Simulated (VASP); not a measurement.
Output of a VASP run:

### OSZICAR
```
       N       E                     dE             d eps       ncg     rms          rms(c)
DAV:   1    -0.153071481250E+03   -0.15307E+03   -0.15483E-02  6808   0.838E-01    0.805E-01
DAV:   2    -0.153523348821E+03   -0.45187E+00   -0.12540E+00  6848   0.719E+00    0.610E+00
DAV:   3    -0.153062056010E+03    0.46129E+00   -0.10067E+00  6840   0.655E+00    0.266E-01
DAV:   4    -0.153063728828E+03   -0.16728E-02   -0.26602E-02  5351   0.556E-01    0.121E-01
DAV:   5    -0.153063783567E+03   -0.54738E-04   -0.14924E-03  4751   0.207E-01    0.702E-02
DAV:   6    -0.153063780114E+03    0.34528E-05   -0.22488E-04  5339   0.926E-02    0.598E-02
DAV:   7    -0.153063779328E+03    0.78600E-06   -0.17660E-05  4776   0.232E-02    0.542E-02
DAV:   8    -0.153063774960E+03    0.43682E-05   -0.24600E-05  5552   0.322E-02    0.364E-02
DAV:   9    -0.153063766132E+03    0.88278E-05   -0.31298E-05  5792   0.365E-02    0.140E-02
DAV:  10    -0.153063764678E+03    0.14540E-05   -0.61143E-06  3415   0.167E-02    0.660E-03
DAV:  11    -0.153063764741E+03   -0.63776E-07   -0.21633E-06  2365   0.939E-03
   1 F= -.15306376E+03 E0= -.15306005E+03  d E =-.111579E-01
```

### OUTCAR
```
------------------------ aborting loop because EDIFF is reached ----------------------------------------
  FORCE on cell =-STRESS in cart. coord.  units (eV):
  Direction    XX          YY          ZZ          XY          YZ          ZX
  --------------------------------------------------------------------------------------
  Total       -6.3315150     -9.8331542     -0.2950019      0.0000000      0.0000000     -0.3260216
  in kB      -18.8246499    -29.2356071     -0.8770899      0.0000000      0.0000000     -0.9693165
  external PRESSURE =     -16.3124490 kB  Pullay stress =       0.0000000 kB
  volume of cell :      538.88
      direct lattice vectors                 reciprocal lattice vectors
     6.706205579  0.000000000  0.000000000     0.149115620  0.000000000  0.000000000
     0.000000000  2.737796965  0.000000000     0.000000000  0.365257180  0.000000000
     0.000000000  0.000000000 29.350345211     0.000000000  0.000000000  0.034071150
 POSITION                                       TOTAL-FORCE (eV/Angst)
 -----------------------------------------------------------------------------------
      4.53870      0.68445      8.10852         0.012401     -0.000000     -0.005731
      6.70076      2.05335      8.82000         0.010847     -0.000000      0.018445
      2.21240      0.68445      9.46185         0.007893     -0.000000     -0.001480
      4.44741      2.05335     10.35211        -0.009048     -0.000000      0.006122
      0.00840      0.68445     11.14962         0.004158      0.000000     -0.004461
      2.22793      2.05335     11.87787        -0.004492     -0.000000      0.003720
      4.45137      0.68445     12.70051         0.013497     -0.000000      0.016953
      6.69398      2.05335     13.48504         0.015992     -0.000000      0.021533
      2.23233      0.68445     14.24979         0.006782      0.000000      0.009630
      4.47388      2.05335     15.10055        -0.006782     -0.000000     -0.009630
      0.01222      0.68445     15.86531        -0.015992      0.000000     -0.021533
      2.25484      2.05335     16.64983        -0.013497      0.000000     -0.016953
      4.47827      0.68445     17.47248         0.004492     -0.000000     -0.003720
      6.69781      2.05335     18.20072        -0.004158     -0.000000      0.004461
      2.25879      0.68445     18.99823         0.009048     -0.000000     -0.006122
      4.49381      2.05335     19.88850        -0.007893     -0.000000      0.001480
      0.00544      0.68445     20.53034        -0.010847     -0.000000     -0.018445
      2.16750      2.05335     21.24183        -0.012401     -0.000000      0.005731
 -----------------------------------------------------------------------------------
    total drift:                                0.000000      0.000000      0.000000
  FREE ENERGIE OF THE ION-ELECTRON SYSTEM (eV)
  ---------------------------------------------------
  free  energy   TOTEN  =      -153.0637647415 eV

  energy  without entropy=     -153.0526068445  energy(sigma->0) =     -153.06004544

 total charge

# of ion       s       p       d       tot
------------------------------------------
    1        0.668   0.467   6.964   8.099
    2        0.674   0.596   6.905   8.175
    3        0.656   0.600   6.900   8.156
    4        0.668   0.717   6.961   8.346
    5        0.660   0.704   6.961   8.326
    6        0.656   0.704   6.933   8.294
    7        0.662   0.708   6.947   8.317
    8        0.662   0.708   6.946   8.316
    9        0.656   0.699   6.936   8.291
   10        0.656   0.699   6.936   8.291
   11        0.662   0.708   6.946   8.316
   12        0.662   0.708   6.947   8.317
   13        0.656   0.704   6.933   8.294
   14        0.660   0.704   6.961   8.326
   15        0.668   0.717   6.961   8.346
   16        0.656   0.600   6.900   8.156
   17        0.674   0.596   6.905   8.175
   18        0.668   0.467   6.964   8.099
--------------------------------------------------
tot         11.926  11.808 124.906 148.639
```
(Selected blocks of OUTCAR.)

### POSCAR
```
Ir(211) slab
1
    6.7062055788     0.0000000000     0.0000000000
    0.0000000000     2.7377969646     0.0000000000
    0.0000000000     0.0000000000    29.3503452107
Ir
18
Direct
  0.6767916219   0.2500000000   0.2762664490
  0.9991886441   0.7500000000   0.3005075863
  0.3299029360   0.2500000000   0.3223760319
  0.6631785455   0.7500000000   0.3527083425
  0.0012522553   0.2500000000   0.3798804755
  0.3322193224   0.7500000000   0.4046925989
  0.6637688332   0.2500000000   0.4327211116
  0.9981776858   0.7500000000   0.4594508169
  0.3328753210   0.2500000000   0.4855067394
  0.6671246790   0.7500000000   0.5144932606
  0.0018223142   0.2500000000   0.5405491831
  0.3362311668   0.7500000000   0.5672788884
  0.6677806776   0.2500000000   0.5953074011
  0.9987477447   0.7500000000   0.6201195245
  0.3368214545   0.2500000000   0.6472916575
  0.6700970640   0.7500000000   0.6776239681
  0.0008113559   0.2500000000   0.6994924137
  0.3232083781   0.7500000000   0.7237335510
```

Q: Write an INCAR and KPOINTS that could have produced this output.

A: Several could match; the one computed here: the input of the run itself, PBE GGA, plane waves, VASP's PBE PAW potentials (set 64).

### KPOINTS
```
kpoints
0
Gamma
 4 10 1
0 0 0
```

### INCAR
```
! general
SYSTEM  = Ir(211) slab
PREC    = Normal
ENCUT   = 400
LREAL   = Auto
LASPH   = .TRUE.

! electronic loop
EDIFF   = 1E-6
NELM    = 100
NELMIN  = 4
ALGO    = Normal
LMAXMIX = 6

! smearing
ISMEAR  = 1
SIGMA   = 0.1

! functional
GGA     = PE

! output
LWAVE   = .FALSE.
LCHARG  = .FALSE.
LORBIT  = 11
LVHAR   = .TRUE.

! other
LDIPOL  = .TRUE.
IDIPOL  = 3
DIPOL   = 0.5 0.5 0.5
```

POTCAR, in this order: Ir (PBE.64 set). Program: vasp_std. Read from the step before: WAVECAR.

The cell is a thin slab with vacuum, built from Ir (fcc): (211) face.
